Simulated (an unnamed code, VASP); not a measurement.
## Two plane-wave programs on VCO3

```
V C O
1.0
     2.29803    3.98030    0.00000
    -2.29803    3.98030    0.00000
    -2.29803    1.32677    5.07388
V C O
2 2 6
Direct
  0.00000 0.00000 0.00000
  0.50000 0.00000 0.50000
  0.25000 0.50000 0.75000
  0.75000 0.50000 0.25000
  0.51000 0.24000 0.75000
  0.25000 0.76000 0.75000
  0.99000 0.50000 0.75000
  0.49000 0.76000 0.25000
  0.75000 0.24000 0.25000
  0.01000 0.50000 0.25000
```

The cell was built by a generator and needn't be a form met in nature.

Alike in both runs: task single point; functional r2SCAN; k mesh 7 × 7 × 7; no spin polarisation.

|  | VASP | unnamed code |
| --- | --- | --- |
| version | VASP 6.6.1 | unnamed code |
| potentials or method | VASP PAW PBE potentials, release 64 (V_sv, C, O) | PAW plane waves |
| plane-wave cutoff (eV) | 520 | 500 |
| occupations | fermi-dirac, width 0.1 eV | fermi-dirac |
| valence electrons in the cell | 70 | 70 |

|  | VASP | unnamed code | unnamed code less VASP |
| --- | --- | --- | --- |
| rms of the force components (eV/Å) | 4.061 | 3.787 | -0.2736 |

Atom by atom the forces differ by 0.274 eV/Å (rms over components). The unnamed code warned: «structure_snapped_to_symmetry».

Caveats: the standard files for N, O and F lose accuracy on very short bonds; the PAW data sets were made with another functional, which shifts forces and pressure a little (VASP); the run has no spin polarisation.
